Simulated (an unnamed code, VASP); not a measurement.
# Cross-check of ZrSnSeS3 (1T-SnS2 under 1T-ZrSSe, AA') between VASP and the unnamed code

Aim: how closely do two programs agree when they are given the same cell, functional and k mesh? Of the first pair: The structure shown is the start of the unnamed-code relaxation below; VASP solves that cell, so the two are compared at the walk's first step.

Calculated with the unnamed code; plane waves, with VASP 6.6.1 beside it; PBE with D3(BJ).

### Step 1. The structure

The cell holds 6 atoms: 3 S, 1 Sn, 1 Se and 1 Zr. Its edges and angles: a = 3.720 Å, b = 3.720 Å, c = 47.367 Å, α = 90.0°, β = 90.0°, γ = 120.0°. Vacuum lies along c.

### Step 2. The unnamed code: relaxation, PBE with D3(BJ)

The unnamed code runs on its default PAW (the set named soft_2) files.

The two programs are compared at the cell with which this relaxation starts, whose forces are those of its first step.

File input.yaml:

```yaml
crystal:
  lattice:
    - [3.72, 0.0, 0.0]
    - [-1.86, 3.2216145021, 0.0]
    - [0.0, 0.0, 47.3674246218]
  atoms:
    - { symbol: S, position: [0.6666666667, 0.3333333333, 0.4137864821] }
    - { symbol: Sn, position: [0.0, 0.0, 0.4329469796] }
    - { symbol: S, position: [0.3333333333, 0.6666666667, 0.4521074771] }
    - { symbol: Se, position: [0.6666666667, 0.3333333333, 0.5164977205] }
    - { symbol: Zr, position: [0.3333333333, 0.6666666667, 0.5539639905] }
    - { symbol: S, position: [0.0, 0.0, 0.5862135179] }
  periodic: [true, true, false]
kpoints:
  mp_grid: { grid: [12, 12, 1] }
hamiltonian:
  xc: pbe
  dispersion: d3bj
scf:
  occupations: { method: fermi_dirac, width: 0.05 }
  convergence: { dr2_threshold: 1.0e-09 }
relax:
  f_tol: 0.004
  max_steps: 90
  cell: {}
output:
  write_potential: true
  write_density: true
  volumetric_format: npy
```

Started as:

```bash
dft run input.yaml --threads 2 --pin off --max-ram 3072MiB --backend cpu --events-out ev --progress --plain --runs-dir out
```

Numbers of over 12 decimals in the logs are rounded to 6 here.

The program printed:

```text
Warning: relax.cell: scf.convergence.dr2_threshold = 1e-9 eV is looser than the 1.81787709042e-10 eV advised for a relaxation that steers and ends on the stress (1e-10 eV for each atom of the cell: 6, times the square of relax.cell.stress_2d_tol = 0.05 N/m over 18.2 Å (the atoms' height at the walk's start and 5 Å past either face), 2.752e-2 GPa, over a crystal's default 0.05). What an SCF threshold leaves in a stress goes as its square root, and in the free energy as the threshold itself, and one threshold admits the most on a small cell: [figures from the program's tests cut] Set scf.convergence.dr2_threshold to 1.81787709042e-10 eV or tighter. [rest of the remark cut]
Engine: dft, x86_64-unknown-linux-gnu
Pseudopotentials: kind: paw
Pseudopotential: S, paw, valence charge 6, recommended cutoff 420 eV (normal), S.paw
Pseudopotential: Sn, paw, valence charge 14, recommended cutoff 420 eV (normal), Sn.paw
Pseudopotential: Se, paw, valence charge 16, recommended cutoff 420 eV (normal), Se.paw
Pseudopotential: Zr, paw, valence charge 12, recommended cutoff 420 eV (normal), Zr.paw
Functional definition: PBE
  parameter kappa = 0.804
  parameter beta = 0.066725
  exchange = pbe_x(kappa = kappa, mu = beta*pi^2/3)
  correlation = pbe_c(beta = beta)
Crystal: 6 atoms, lattice volume = 567.670 Å³
Basis set: ecut = 420 eV, 11115 PW (Γ), exchange–correlation on 50×50×640 points (8 copies of the dense FFT grid, shifted against one another)
Bands: 36, of which v1, the nominal top of the filled ones, is band 30 counted from 1 (29 counted from 0)
Symmetry: 6 space group operations
Space group: P3m1 (ITA 156), of the structure as read, at distance tolerance 8.3e-5 Å
k-points: 19 of 144 (time reversal used)
Non-local potential: S, projectors of the file, l = 0: 2, l = 1: 2, l = 2: 2
Non-local potential: Sn, projectors of the file, l = 0: 2, l = 1: 2, l = 2: 2, l = 3: 2
Non-local potential: Se, projectors of the file, l = 0: 2, l = 1: 2, l = 2: 3, l = 3: 1
Non-local potential: Zr, projectors of the file, l = 0: 3, l = 1: 2, l = 2: 2, l = 3: 2
PAW form: soft (Blöchl's): semilocal exchange-correlation on the pseudo side does not see the compensation charge
PAW one-centre angular grid: S, 110 points (default); XC on 64 Gauss nodes
PAW one-centre angular grid: Sn, 590 points (default); XC on 64 Gauss nodes
PAW one-centre angular grid: Se, 590 points (default); XC on 64 Gauss nodes
PAW one-centre angular grid: Zr, 590 points (default); XC on 64 Gauss nodes
Initial density: superposition of atomic densities (neutral atoms: chi_scale 0, normalization atom), corrected by the library's trained network
Initial wavefunctions: pseudopotential atomic-orbital guess
Functional: x = pbe(κ = 0.804, μ = 0.219515), c = pbe(β = 0.066725)
SCF iter   1: F=—  HF=-18387.053707 eV  |F-HF|=—  |Δ(HF+E_count)|=         —  Δρ=1.81e-3  dr2=7.82e-2  ethr=1.77e-3  ⟨swp⟩=19.1  Hψ=5188  notcnv=0
preconditioner: auto → LDOS  [insulator: Δε(μ)=0.336 eV  Ē_g=8.368 eV  σ=0.050 eV  W_gap=0.93  n_scr=28 (ndim 8)  ℏωp=8.8 eV  f_vac=0.749  D(μ)=0.06/eV (n_scr^D=2)  ε∞_Penn≈2.1  β→1.0]
SCF iter   2: F=—  HF=-18387.115525 eV  |F-HF|=—  |Δ(HF+E_count)|=   6.18e-2  Δρ=3.80e-3  dr2=1.79e0  ethr=1.30e-4  ⟨swp⟩=4.3  Hψ=1768  notcnv=0  defer=17
SCF iter   3: F=—  HF=-18387.040637 eV  |F-HF|=—  |Δ(HF+E_count)|=   7.49e-2  Δρ=7.86e-4  dr2=2.51e-2  ethr=1.30e-4  ⟨swp⟩=3.9  Hψ=1303  notcnv=0  defer=14
SCF iter   4: F=—  HF=-18387.039181 eV  |F-HF|=—  |Δ(HF+E_count)|=   1.46e-3  Δρ=2.75e-4  dr2=1.20e-2  ethr=4.18e-5  ⟨swp⟩=2.5  Hψ=1098  notcnv=0  defer=14
SCF iter   5: F=—  HF=-18387.038186 eV  |F-HF|=—  |Δ(HF+E_count)|=   9.95e-4  Δρ=2.51e-4  dr2=7.28e-3  ethr=1.99e-5  ⟨swp⟩=2.6  Hψ=869  notcnv=0  defer=14
SCF iter   6: F=—  HF=-18387.037391 eV  |F-HF|=—  |Δ(HF+E_count)|=   7.94e-4  Δρ=1.17e-4  dr2=2.39e-3  ethr=1.21e-5  ⟨swp⟩=2.3  Hψ=791  notcnv=0  defer=14
SCF iter   7: F=—  HF=-18387.037027 eV  |F-HF|=—  |Δ(HF+E_count)|=   3.64e-4  Δρ=4.56e-5  dr2=7.93e-5  ethr=3.99e-6  ⟨swp⟩=2.8  Hψ=987  notcnv=0  defer=14
SCF iter   8: F=—  HF=-18387.037007 eV  |F-HF|=—  |Δ(HF+E_count)|=   1.95e-5  Δρ=3.87e-5  dr2=2.08e-4  ethr=1.32e-7  ⟨swp⟩=3.4  Hψ=1392  notcnv=0  defer=15
SCF iter   9: F=—  HF=-18387.036983 eV  |F-HF|=—  |Δ(HF+E_count)|=   2.39e-5  Δρ=2.04e-5  dr2=2.89e-5  ethr=1.32e-7  ⟨swp⟩=2.6  Hψ=946  notcnv=0  defer=16
[...]
SCF iter   7: F=—  HF=-18390.543349 eV  |F-HF|=—  |Δ(HF+E_count)|=   6.78e-5  Δρ=8.01e-6  dr2=5.40e-7  ethr=5.32e-9  ⟨swp⟩=3.3  Hψ=1272  notcnv=0
SCF iter   8: F=—  HF=-18390.543349 eV  |F-HF|=—  |Δ(HF+E_count)|=   1.29e-7  Δρ=2.48e-6  dr2=2.23e-8  ethr=9.01e-10  ⟨swp⟩=2.9  Hψ=1252  notcnv=0
SCF iter   9: F=—  HF=-18390.543349 eV  |F-HF|=—  |Δ(HF+E_count)|=   1.30e-8  Δρ=6.39e-7  dr2=1.45e-9  ethr=3.71e-11  ⟨swp⟩=3.5  Hψ=1450  notcnv=0
SCF iter  10: F=-18390.543349 eV  HF=-18390.543349 eV  |F-HF|=6.48e-10  |Δ(HF+E_count)|=   3.34e-9  Δρ=9.89e-8  dr2=8.22e-11  ethr=1.67e-12  ⟨swp⟩=12.3  Hψ=5456  notcnv=0
SCF 7 converged in 10 iterations: F = -18390.543349 eV  dr2 = 8.22e-11
relax step   7: F+E_penalty+E_count = -18390.54334856 eV  Δ(F+E_penalty+E_count) = -4.151e-4 eV  max|allowed force component| = 1.623e-2 eV/Å  Δτ_max = 0.0150 Å  P = -0.080 N/m  Ω = 556.254 Å³  energy of the carried Pulay correction = +9.314e-4 eV  fix = [c, alpha, beta]  reactions: c -0.000 N/m  (10 SCF iters, accepted)
[...]
relax step   8: F+E_penalty+E_count = -18390.54339849 eV  Δ(F+E_penalty+E_count) = -4.993e-5 eV  max|allowed force component| = 7.734e-4 eV/Å  Δτ_max = 0.0027 Å  P = -0.010 N/m  Ω = 556.050 Å³  energy of the carried Pulay correction = +9.483e-4 eV  fix = [c, alpha, beta]  reactions: c -0.000 N/m  (8 SCF iters, accepted)
[...]
relax step   9: F+E_penalty+E_count = -18390.54290837 eV  Δ(F+E_penalty+E_count) = +4.901e-4 eV  max|allowed force component| = 8.947e-4 eV/Å  Δτ_max = 0.0000 Å  P = -0.040 N/m  Ω = 556.050 Å³  fix = [c, alpha, beta]  reactions: c -0.000 N/m  stress off target by 4.02e-2 N/m on what of the cell is left free  SCF on the basis re-selected at this cell (its energy is not comparable with the rows above)  (5 SCF iters)
basis re-selected at this cell: Δ(F+E_penalty+E_count) = +4.901e-4 eV, ΔP = -0.030 N/m vs the last step (what re-selecting the basis moved, of the pressure what is left beyond the Pulay correction that the steps carried, after the strain that the cell walked since its last selection, with what the two solves' SCF thresholds leave and, on support functions, any second-order correction that the steps lacked; it is no m [...]
SCF converged after 5 iterations
Free energy (F): -18390.542908 eV
Harris-Foulkes:  -18390.542908 eV  (|F-HF|=6.33e-10)
Internal energy: -18390.542730 eV  (E = F + TS)
E sigma→0 (E₀):  -18390.542819 eV
Entropy (-TS):   -0.000178 eV (-0.030 meV/atom)
Fermi energy:    -5.596074 eV
--- Per-component energies (eV) ---
  E_band       = -1463.266844
  E_kinetic    = 959.121408
  E_local      = -237414.675692  (includes V_loc(G=0)·N_el)
  E_nonlocal   = -462.715073
  E_hartree    = 118170.590587
  E_xc         = -938.728749
  E_vxc        = -646.515699  (∫ρ·V_xc dr)
  E_paw        = -10807.763593  (= ΣΔE_a)
  E_vpaw       = -239.664901  (= ΣTr[D̂ρ^β])
  E_aug_tail   = -0.000557  (compensation charges beyond the density's cutoff)
  E_ewald      = 112105.400904
  E_disp       = -1.771966  (pairwise vdW)
  E_smearing   = -0.000178  (= −TS)
  E_closure    = -0.000000  (closes the sum)
  Σ components = -18390.542908   (vs F -18390.542908, Δ=0.00e0)
--- Forces (eV/Å), atoms counted from 1 ---
  atom   1  S      0.00000000    -0.00000000    -0.00058749
  atom   2  Sn     0.00000000     0.00000000     0.00029263
  atom   3  S      0.00000000     0.00000000     0.00089520
  atom   4  Se     0.00000000    -0.00000000     0.00059524
  atom   5  Zr     0.00000000     0.00000000    -0.00051038
  atom   6  S      0.00000000     0.00000000    -0.00068221
  max |Σ_I F_I| component: 2.98e-6 eV/Å
--- 2D stress c σ (N/m, compression-positive) ---
       -0.040215       0.000000      -0.000000
        0.000000      -0.040215      -0.000000
       -0.000000      -0.000000      -0.000000
  P = ½ c Tr σ = -0.0402 N/m
--- Band table (eV; the first three rows and the last of 19) ---
  k-point 0: bands = [... 26 lower, -6.8637, -6.6869, -5.8266, -5.8266, -4.5736, -4.5736, -4.2972, -3.7687, ... 2 higher]
  k-point 1: bands = [... 26 lower, -6.7939, -6.5491, -6.3683, -6.0674, -4.5041, -4.2947, -4.0500, -3.6147, ... 2 higher]
  k-point 2: bands = [... 26 lower, -7.2387, -6.7812, -6.4506, -6.4199, -4.6135, -3.8529, -3.8100, -3.3641, ... 2 higher]
  k-point 18: bands = [... 26 lower, -8.0751, -8.0206, -7.2348, -7.1972, -4.1397, -3.7622, -3.3529, -3.0697, ... 2 higher]
  the weakly bound empty levels are not read free of the cell's end (no_gap_told)
--- Relaxed structure (8 steps of the walk, 8 accepted, 1 SCFs on fresh bases) ---
  F+E_penalty+E_count = -18390.54290837 eV   max|allowed force component| = 8.947e-4 eV/Å   (the final SCF, on the basis selected at the relaxed cell)
  cell:  # Å, volume = 556.0499 Å³
    - [3.681728, 0, 0]
    - [-1.840864, 3.188470, 0]
    - [0, 0, 47.3674246218]
  atoms:
    - { symbol: S, position: [0.666667, 0.333333, 0.397923] }
    - { symbol: Sn, position: [-3.613168278707483e-18, 0, 0.429113] }
    - { symbol: S, position: [0.333333, 0.666667, 0.460280] }
    - { symbol: Se, position: [0.666667, 0.333333, 0.522874] }
    - { symbol: Zr, position: [0.333333, 0.666667, 0.557778] }
    - { symbol: S, position: [1.2577814713106172e-18, 0, 0.587548] }
```

Elapsed: 8.6 min, on 2 threads of Intel Xeon at 2.50GHz (Skylake/Cascade Lake), shared host; peak memory 0.93 GiB.

### Step 3. VASP: single point, PBE with D3(BJ), start cell, pair 1

The same cell, functional, mesh and smearing now go to VASP, with its own data sets.

Lines of VASP's logs that name or quote its potential files are left out.

File INCAR:

```
SYSTEM = ZrSnSeS3
PREC = Accurate
ENCUT = 400
EDIFF = 1E-06
NELM = 120
ISMEAR = -1
SIGMA = 0.05
LREAL = .FALSE.
ALGO = Normal
GGA = PE
IVDW = 12
NBANDS = 31
LASPH = .TRUE.
LORBIT = 11
LWAVE = .FALSE.
LCHARG = .FALSE.
ISIF = 2
LDIPOL = .TRUE.
IDIPOL = 3
DIPOL = 0.5 0.5 0.492
LVHAR = .TRUE.
GGA_COMPAT = .FALSE.
EFERMI = MIDGAP
NELMDL = -8
KPAR = 2
```

File POSCAR:

```
ZrSnSeS3
1.0
    3.7200000000      0.0000000000      0.0000000000
   -1.8600000000      3.2216150000      0.0000000000
    0.0000000000      0.0000000000     47.3674250000
S Sn Se Zr
3 1 1 1
Direct
    0.6666667184      0.3333334368      0.4137864788
    0.3333332816      0.6666665632      0.4521074768
    0.0000000000      0.0000000000      0.5862135212
    0.0000000000      0.0000000000      0.4329469672
    0.6666667184      0.3333334368      0.5164977197
    0.3333332816      0.6666665632      0.5539639953
```

File KPOINTS:

```
Automatic mesh
0
Gamma
12 12 1
0 0 0
```

Potentials, in the order of the species: S, Sn_d, Se and Zr_sv (PBE family, release 64).

Started as:

```bash
mpirun -np 2 vasp_std
```

The program printed:

```text
[banner, memory and clock lines left out]
running    2 mpi-ranks, on    1 nodes
 distrk:  each k-point on    1 cores,    2 groups
 distr:  one band on    1 cores,    1 groups

 POSCAR found type information on POSCAR S SnSeZr
 POSCAR found :  4 types and       6 ions
 LDA part: xc-table for (Slater+PW92), standard interpolation
 POSCAR, INCAR and KPOINTS ok, starting setup
 FFT: planning ... GRIDC
 FFT: planning ... GRID_SOFT
 FFT: planning ... GRID
 WAVECAR not read
 entering main loop
       N       E                     dE             d eps       ncg     rms          rms(c)
DAV:   1     0.422994298414E+03    0.42299E+03   -0.18418E+04  1450   0.103E+03
DAV:   2     0.245631461859E+02   -0.39843E+03   -0.39093E+03  1651   0.270E+02
DAV:   3    -0.290308679498E+02   -0.53594E+02   -0.53223E+02  1564   0.115E+02
DAV:   4    -0.328801058897E+02   -0.38492E+01   -0.38407E+01  2007   0.275E+01
DAV:   5    -0.330317868905E+02   -0.15168E+00   -0.15166E+00  1782   0.385E+00
DAV:   6    -0.330347173564E+02   -0.29305E-02   -0.29304E-02  1782   0.664E-01
DAV:   7    -0.330348351720E+02   -0.11782E-03   -0.11781E-03  1910   0.126E-01
DAV:   8    -0.330348412230E+02   -0.60511E-05   -0.60516E-05  1933   0.231E-02    0.191E+01
DAV:   9    -0.302559918184E+02    0.27788E+01   -0.86360E+00  1389   0.173E+01    0.112E+01
DAV:  10    -0.301282746267E+02    0.12772E+00   -0.19571E+00  1720   0.691E+00    0.462E+00
DAV:  11    -0.301250063092E+02    0.32683E-02   -0.30893E-01  1623   0.318E+00    0.150E+00
DAV:  12    -0.301149159810E+02    0.10090E-01   -0.63712E-02  1557   0.172E+00    0.468E-01
DAV:  13    -0.301145510333E+02    0.36495E-03   -0.12851E-02  1686   0.666E-01    0.201E-01
DAV:  14    -0.301143834730E+02    0.16756E-03   -0.17362E-03  1461   0.262E-01    0.794E-02
[...]
DAV:  21    -0.301146749474E+02   -0.48899E-04   -0.42777E-06  1132   0.576E-03    0.191E-03
DAV:  22    -0.301147109697E+02   -0.36022E-04   -0.99667E-07  1009   0.384E-03    0.250E-03
DAV:  23    -0.301147245010E+02   -0.13531E-04   -0.49681E-07   980   0.288E-03    0.158E-03
DAV:  24    -0.301147335475E+02   -0.90465E-05   -0.16788E-07   890   0.195E-03    0.560E-04
DAV:  25    -0.301147392193E+02   -0.56717E-05   -0.12235E-07   920   0.136E-03    0.636E-04
DAV:  26    -0.301147403426E+02   -0.11233E-05   -0.20135E-08   855   0.748E-04    0.334E-04
DAV:  27    -0.301147446751E+02   -0.43325E-05   -0.10060E-07   905   0.911E-04    0.267E-04
DAV:  28    -0.301147451446E+02   -0.46949E-06   -0.15121E-08   834   0.523E-04
   1 F= -.31938045E+02 E0= -.31937613E+02  d E =-.864152E-03
```

(Continued in part 2 of 2.)

[Lines on the potential files, build, host, timing and source positions are cut from VASP's logs without a mark.]

[Logs are printed without paths, hosts, clocks, repeated set-up lines and the standing remarks that a program may print on its own settings, such as how far it seeks lower states.]

[Hosts, paths, dates, database ids (printed as entryN), source tags and the programs' standing remarks are cut or masked in the printed files.]

[VASP runs that did not converge can be left out without a line of their own.]
